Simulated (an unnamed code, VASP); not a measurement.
# Cross-check of CsRb between VASP and the unnamed code

Aim: how closely do two programs agree when they are given the same cell, functional and k mesh? The structure shown is the end of the unnamed-code relaxation below.

Method: plane waves, with VASP 6.6.1 beside it; single point at LDA, in the unnamed code.

The structure was built from a prototype and need not be the compound's stable phase.

## (1) The starting structure

The cell holds 16 atoms: 8 Rb and 8 Cs. Its edges and angles: a = 11.941 Å, b = 11.941 Å, c = 13.830 Å, α = 105.9°, β = 105.9°, γ = 71.5°. It derives from Cs and Rb. As first built, before any earlier steps moved the atoms (in the runner's words): kind substitutional alloy; site Cs; solute Rb; x 0.5; order random; lattice linear between the end members' cells.

Structure file:

```cif
data_structure
_symmetry_space_group_name_H-M 'P1'
_symmetry_Int_Tables_number 1
_cell_length_a 11.9414
_cell_length_b 11.9414
_cell_length_c 13.8298
_cell_angle_alpha 74.092
_cell_angle_beta 74.092
_cell_angle_gamma 71.492
_cell_volume 1760.21
loop_
_atom_site_label
_atom_site_type_symbol
_atom_site_symmetry_multiplicity
_atom_site_Wyckoff_symbol
_atom_site_fract_x
_atom_site_fract_y
_atom_site_fract_z
_atom_site_occupancy
Rb1 Rb 1 a 0.60293 0.66813 0.75448 1
Rb2 Rb 1 a 0.24608 0.73097 0.01606 1
Rb3 Rb 1 a 0.50486 0.99347 0.51294 1
Rb4 Rb 1 a 0.15011 0.09329 0.76649 1
Rb5 Rb 1 a 0.99589 0.28413 0.20167 1
Rb6 Rb 1 a 0.74647 0.98667 0.77218 1
Rb7 Rb 1 a 0.87191 0.64488 0.99379 1
Rb8 Rb 1 a 0.37484 0.08827 0.00047 1
Cs1 Cs 1 a 0.00151 0.49030 0.51892 1
Cs2 Cs 1 a 0.74967 0.28685 0.94804 1
Cs3 Cs 1 a 0.86595 0.90437 0.23636 1
Cs4 Cs 1 a 0.38002 0.33046 0.24491 1
Cs5 Cs 1 a 0.65234 0.33823 0.50978 1
Cs6 Cs 1 a 0.26142 0.49060 0.76875 1
Cs7 Cs 1 a 0.49555 0.73303 0.26196 1
Cs8 Cs 1 a 0.10045 0.93634 0.49320 1
```

## (2) the unnamed code: relaxation, LDA

The unnamed code runs on its default PAW (the set named soft_2) files.

This run makes the geometry at which the two programs are then compared.

Input file input.yaml:

```yaml
crystal:
  lattice:
    - [-7.3992514539, 2.4664171513, -9.0423678926]
    - [2.4664171513, -7.3992514539, -9.0423678926]
    - [-7.3992514539, -7.3992514539, 9.0423678926]
  atoms:
    - { symbol: Rb, position: [0.375, 0.375, 0.75] }
    - { symbol: Rb, position: [0.75, 0.25, 0.0] }
    - { symbol: Cs, position: [0.0, 0.5, 0.5] }
    - { symbol: Cs, position: [0.25, 0.75, 0.0] }
    - { symbol: Rb, position: [0.5, 0.0, 0.5] }
    - { symbol: Rb, position: [0.875, 0.875, 0.75] }
    - { symbol: Cs, position: [0.125, 0.125, 0.25] }
    - { symbol: Cs, position: [0.625, 0.625, 0.25] }
    - { symbol: Cs, position: [0.375, 0.625, 0.5] }
    - { symbol: Cs, position: [0.75, 0.5, 0.75] }
    - { symbol: Rb, position: [0.0, 0.75, 0.25] }
    - { symbol: Rb, position: [0.25, 0.0, 0.75] }
    - { symbol: Cs, position: [0.5, 0.25, 0.25] }
    - { symbol: Cs, position: [0.875, 0.125, 0.5] }
    - { symbol: Rb, position: [0.125, 0.375, 0.0] }
    - { symbol: Rb, position: [0.625, 0.875, 0.0] }
kpoints:
  mp_grid: { grid: [4, 4, 4] }
scf:
  occupations: { method: fermi_dirac, width: 0.05 }
  n_extra_bands: 18
hamiltonian:
  xc: lda
  pseudopotentials: { kind: paw }
output:
  forces: true
relax:
  f_tol: 0.04
  max_steps: 40
```

Launch:

```sh
$ dft run input.yaml --threads 8 --pin off --max-ram 22528MiB --backend cpu --events-out ev --progress --plain --runs-dir out
```

Numbers of over 12 decimals in the logs are rounded to 6 here.

What it wrote:

```text
scf.n_extra_bands = 18 over 72 filled bands (N_el = 144.0): the run solves 90 bands
Engine: dft, aarch64-unknown-linux-gnu
Pseudopotentials: kind: paw
Pseudopotential: Rb, paw, valence charge 9, recommended cutoff 420 eV (normal), Rb.paw
Pseudopotential: Cs, paw, valence charge 9, recommended cutoff 420 eV (normal), Cs.paw
Functional definition: SPW92
  exchange = slater_x
  correlation = pw_c
Crystal: 16 atoms, lattice volume = 1760.213 Å³
Basis set: ecut = 420 eV, 34341 PW (Γ)
Bands: 90, of which v1, the nominal top of the filled ones, is band 72 counted from 1 (71 counted from 0)
Symmetry: 1 space group operations
Space group: P1 (ITA 1), of the structure as read, at distance tolerance 1.2e-4 Å
k-points: 36 of 64 (time reversal used)
Non-local potential: Rb, projectors of the file, l = 0: 3, l = 1: 2, l = 2: 2
Non-local potential: Cs, projectors of the file, l = 0: 3, l = 1: 2, l = 2: 2, l = 3: 2
PAW form: soft (Blöchl's): semilocal exchange-correlation on the pseudo side does not see the compensation charge
PAW frozen core: Rb, regenerated for the run's functional, and the local potential with it (the file was generated under x = pbe(κ = 0.804, μ = 0.219515), c = pbe(β = 0.066725))
PAW frozen core: Cs, regenerated for the run's functional, and the local potential with it (the file was generated under x = pbe(κ = 0.804, μ = 0.219515), c = pbe(β = 0.066725))
PAW one-centre angular grid: Rb, 110 points (default); XC on 64 Gauss nodes
PAW one-centre angular grid: Cs, 194 points (default); XC on 64 Gauss nodes
Initial density: superposition of atomic densities (neutral atoms: chi_scale 0, normalization atom), corrected by the library's trained network
Initial wavefunctions: pseudopotential atomic-orbital guess
Functional: x = slater, c = lda
SCF iter   1: F=—  HF=-69403.760585 eV  |F-HF|=—  |Δ(HF+E_count)|=         —  Δρ=2.30e-3  dr2=1.04e-1  ethr=1.77e-3  ⟨swp⟩=15.6  Hψ=18352  notcnv=0
preconditioner: auto → Kerker (q_TF=auto, 1.798 Å⁻¹)  [metal: Δε(μ)=0.007 eV  Ē_g=1.433 eV  σ=0.050 eV  W_gap=0.04  n_scr=174 (ndim 8)  ℏωp=3.5 eV  f_vac=0.000  D(μ)=14.50/eV (n_scr^D=54)]
SCF iter   2: F=—  HF=-69403.747438 eV  |F-HF|=—  |Δ(HF+E_count)|=   1.31e-2  Δρ=1.24e-3  dr2=4.11e-2  ethr=7.25e-5  ⟨swp⟩=2.9  Hψ=6518  notcnv=0
SCF iter   3: F=—  HF=-69403.745762 eV  |F-HF|=—  |Δ(HF+E_count)|=   1.68e-3  Δρ=3.21e-4  dr2=9.25e-3  ethr=2.85e-5  ⟨swp⟩=2.2  Hψ=5569  notcnv=0
SCF iter   4: F=—  HF=-69403.745378 eV  |F-HF|=—  |Δ(HF+E_count)|=   3.84e-4  Δρ=1.22e-4  dr2=1.74e-3  ethr=6.42e-6  ⟨swp⟩=2.0  Hψ=3494  notcnv=0
SCF iter   5: F=—  HF=-69403.745126 eV  |F-HF|=—  |Δ(HF+E_count)|=   2.52e-4  Δρ=4.10e-5  dr2=7.69e-5  ethr=1.21e-6  ⟨swp⟩=2.1  Hψ=3659  notcnv=0
SCF iter   6: F=-69403.745119 eV  HF=-69403.745125 eV  |F-HF|=6.28e-6  |Δ(HF+E_count)|=   8.36e-7  Δρ=1.27e-5  dr2=1.78e-5  ethr=2.78e-8  ⟨swp⟩=6.0  Hψ=11207  notcnv=0
SCF 1 converged in 6 iterations: F = -69403.745119 eV  dr2 = 1.78e-5
  greatest PAW one-centre occupation: 0.975 electrons in one spin orbital (limit 2), on the Rb atom at site 10 (counted from 0), in its partial waves of l = 0
relax step   1: F+E_penalty+E_count = -69403.74511878 eV  Δ(F+E_penalty+E_count) = +0.000e0 eV  max|allowed force component| = 4.485e-2 eV/Å  Δτ_max = 0.0000 Å  (6 SCF iters, dr2 threshold 4.00e-5 eV, accepted)
[...]
relax step   2: F+E_penalty+E_count = -69403.75410739 eV  Δ(F+E_penalty+E_count) = -8.989e-3 eV  max|allowed force component| = 4.183e-2 eV/Å  Δτ_max = 0.0218 Å  (5 SCF iters, accepted)
[...]
relax step   3: F+E_penalty+E_count = -69403.81120903 eV  Δ(F+E_penalty+E_count) = -5.710e-2 eV  max|allowed force component| = 2.289e-2 eV/Å  Δτ_max = 0.1907 Å  (8 SCF iters, accepted)
[...]
relax step   4: F+E_penalty+E_count = -69403.83144920 eV  Δ(F+E_penalty+E_count) = -2.024e-2 eV  max|allowed force component| = 1.480e-2 eV/Å  Δτ_max = 0.1984 Å  (8 SCF iters, accepted)
[...]
relax step   5: F+E_penalty+E_count = -69403.84181323 eV  Δ(F+E_penalty+E_count) = -1.036e-2 eV  max|allowed force component| = 1.839e-2 eV/Å  Δτ_max = 0.1808 Å  (7 SCF iters, accepted)
[...]
relax step   6: F+E_penalty+E_count = -69403.85381935 eV  Δ(F+E_penalty+E_count) = -1.201e-2 eV  max|allowed force component| = 1.676e-2 eV/Å  Δτ_max = 0.1903 Å  (7 SCF iters, accepted)
SCF converged after 7 iterations
Free energy (F): -69403.853819 eV
Harris-Foulkes:  -69403.853819 eV  (|F-HF|=2.70e-8)
Internal energy: -69403.730421 eV  (E = F + TS)
E sigma→0 (E₀):  -69403.792120 eV
Entropy (-TS):   -0.123398 eV (-7.712 meV/atom)
Fermi energy:    1.618031 eV
--- Per-component energies (eV) ---
  E_band       = -1762.994680
  E_kinetic    = 2651.686084
  E_local      = -9312.107789  (includes V_loc(G=0)·N_el)
  E_nonlocal   = 1685.709063
  E_hartree    = 2891.918456
  E_xc         = -2386.105563
  E_vxc        = -2066.290913  (∫ρ·V_xc dr)
  E_paw        = -59413.091295  (= ΣΔE_a)
  E_vpaw       = -505.826731  (= ΣTr[D̂ρ^β])
  E_aug_tail   = -0.000023  (compensation charges beyond the density's cutoff)
  E_ewald      = -5526.073879
  E_core_change = 4.334524  (= ΣΔE_core)
  E_smearing   = -0.123398  (= −TS)
  E_closure    = -0.000000  (closes the sum)
  Σ components = -69403.853819   (vs F -69403.853819, Δ=0.00e0)
--- Forces (eV/Å), atoms counted from 1 ---
  atom   1  Rb    -0.00363168     0.00488582    -0.00388439
  atom   2  Rb    -0.00606262    -0.01594846     0.00110007
  atom   3  Cs     0.00614001     0.01253526     0.00584986
  atom   4  Cs    -0.00526201    -0.00439506     0.00135042
  atom   5  Rb     0.00082695     0.00221281    -0.00224636
  atom   6  Rb    -0.00559870    -0.00510206    -0.00332974
  atom   7  Cs    -0.00431974     0.01014904    -0.00474173
  atom   8  Cs     0.00398959    -0.00396524     0.00618632
  atom   9  Cs     0.00099627     0.00953331     0.00310344
  atom  10  Cs     0.00427244     0.00084274    -0.00616015
  atom  11  Rb     0.00041911    -0.00353398     0.00332380
  atom  12  Rb     0.00641617     0.00830986     0.00146001
  atom  13  Cs    -0.00509972    -0.01676078    -0.00050147
  atom  14  Cs     0.00922017     0.00354269    -0.00495785
  atom  15  Rb    -0.00520414     0.00856724    -0.00331728
  atom  16  Rb     0.00290144    -0.01087395     0.00676717
  max |Σ_I F_I| component: 3.53e-6 eV/Å
--- Relaxed structure (6 steps of the walk, 6 accepted, 0 SCFs on fresh bases) ---
  F+E_penalty+E_count = -69403.85381935 eV   max|allowed force component| = 1.676e-2 eV/Å
  atoms:
    - { symbol: Rb, position: [0.397068, 0.331868, 0.754484] }
    - { symbol: Rb, position: [0.753918, 0.269031, 0.016063] }
    - { symbol: Cs, position: [-0.00150569, 0.509700, 0.518919] }
    - { symbol: Cs, position: [0.250332, 0.713153, -0.051959] }
    - { symbol: Rb, position: [0.495144, 0.00653474, 0.512935] }
    - { symbol: Rb, position: [0.849888, 0.906705, 0.766493] }
    - { symbol: Cs, position: [0.134049, 0.095631, 0.236360] }
    - { symbol: Cs, position: [0.619982, 0.669536, 0.244906] }
    - { symbol: Cs, position: [0.347657, 0.661773, 0.509775] }
    - { symbol: Cs, position: [0.738583, 0.509403, 0.768752] }
    - { symbol: Rb, position: [0.00410707, 0.715866, 0.201675] }
    - { symbol: Rb, position: [0.253526, 0.013327, 0.772181] }
    - { symbol: Cs, position: [0.504452, 0.266968, 0.261959] }
    - { symbol: Cs, position: [0.899555, 0.063656, 0.493196] }
    - { symbol: Rb, position: [0.128090, 0.355120, -0.00620865] }
    - { symbol: Rb, position: [0.625157, 0.911727, 0.000470167] }
```

Run time: 5.9 min. Hardware: 8 threads of Arm Neoverse V1, shared host; peak memory 7.6 GiB.

In the SCF lines HF is the Harris–Foulkes energy and dr2 the Hartree energy of the density residual, in eV; the loop may stop once dr2 is under the threshold and the program's other checks hold. Hψ counts applications of the Hamiltonian.

## (3) VASP: single point, LDA

The same cell, functional (in two slightly different forms), mesh and smearing now go to VASP, with its own data sets and cutoff.

Lines of VASP's logs that name or quote its potential files are left out.

Input file INCAR:

```
SYSTEM = CsRb
PREC = Accurate
ENCUT = 400
EDIFF = 1E-06
NELM = 100
ISMEAR = -1
SIGMA = 0.05
LREAL = .FALSE.
ALGO = Normal
GGA = CA
NBANDS = 89
LORBIT = 11
LWAVE = .FALSE.
LCHARG = .FALSE.
KPAR = 4
ISIF = 2
```

Input file POSCAR:

```
CsRb
1.0
   -7.3992514539      2.4664171513     -9.0423678926
    2.4664171513     -7.3992514539     -9.0423678926
   -7.3992514539     -7.3992514539      9.0423678926
Rb Cs
8 8
Direct
    0.3970680060      0.3318682456      0.7544841662
    0.7539175995      0.2690308083      0.0160625074
    0.4951442307      0.0065347434      0.5129351042
    0.8498876816      0.9067051836      0.7664926583
    0.0041070660      0.7158660613      0.2016747106
    0.2535257977      0.0133266362      0.7721813139
    0.1280898938      0.3551197748      0.9937913493
    0.6251565264      0.9117266758      0.0004701670
    0.9984943130      0.5097003449      0.5189185984
    0.2503322458      0.7131531703      0.9480412335
    0.1340486244      0.0956307355      0.2363596585
    0.6199817484      0.6695362908      0.2449061683
    0.3476568617      0.6617732536      0.5097751091
    0.7385827962      0.5094033135      0.7687520220
    0.5044519848      0.2669683297      0.2619589613
    0.8995546240      0.0636564327      0.4931962720
```

Input file KPOINTS:

```
Automatic mesh
0
Gamma
4 4 4
0 0 0
```

PAW data sets: Rb_sv and Cs_sv (LDA family, release 64).

Launch:

```sh
$ mpirun -np 4 vasp_std
```

What it wrote:

```text
[banner, memory and clock lines left out]
running    4 mpi-ranks, on    1 nodes
 distrk:  each k-point on    1 cores,    4 groups
 distr:  one band on    1 cores,    1 groups

 POSCAR found type information on POSCAR RbCs
 POSCAR found :  2 types and      16 ions
 LDA part: xc-table for (Slater(with rela. corr.)+CA(PZ))
 , standard interpolation
 POSCAR, INCAR and KPOINTS ok, starting setup
 FFT: planning ... GRIDC
 FFT: planning ... GRID_SOFT
 FFT: planning ... GRID
 WAVECAR not read
 entering main loop
       N       E                     dE             d eps       ncg     rms          rms(c)
DAV:   1     0.110441573990E+04    0.11044E+04   -0.44910E+04  6968   0.981E+02
DAV:   2     0.154987945991E+03   -0.94943E+03   -0.93424E+03  8125   0.229E+02
DAV:   3    -0.985952635802E+01   -0.16485E+03   -0.16383E+03  8200   0.862E+01
DAV:   4    -0.151341676675E+02   -0.52746E+01   -0.52408E+01  7720   0.197E+01
DAV:   5    -0.153370462119E+02   -0.20288E+00   -0.20271E+00 10192   0.287E+00    0.278E+00
DAV:   6    -0.153067386066E+02    0.30308E-01   -0.76608E-02  7728   0.652E-01    0.163E+00
DAV:   7    -0.152952504265E+02    0.11488E-01   -0.67955E-02  8176   0.497E-01    0.186E-01
DAV:   8    -0.152955455051E+02   -0.29508E-03   -0.62957E-03  7400   0.185E-01    0.752E-02
DAV:   9    -0.152957435287E+02   -0.19802E-03   -0.11216E-03  8264   0.808E-02    0.338E-02
DAV:  10    -0.152957820249E+02   -0.38496E-04   -0.11523E-04  8400   0.276E-02    0.176E-02
DAV:  11    -0.152957936848E+02   -0.11660E-04   -0.29976E-05  7944   0.139E-02    0.520E-03
DAV:  12    -0.152957951658E+02   -0.14809E-05   -0.47844E-06  6176   0.525E-03    0.224E-03
DAV:  13    -0.152957954228E+02   -0.25699E-06   -0.77243E-07  4200   0.286E-03
   1 F= -.15295795E+02 E0= -.15233942E+02  d E =-.123706E+00
```

(Part 1 of 2 ends here.)

[Lines on the potential files, build, host, timing and source positions are cut from VASP's logs without a mark.]

[Logs are printed without paths, hosts, clocks, repeated set-up lines and the standing remarks that a program may print on its own settings, such as how far it seeks lower states.]

[Hosts, paths, dates, database ids (printed as entryN), source tags and the programs' standing remarks are cut or masked in the printed files.]
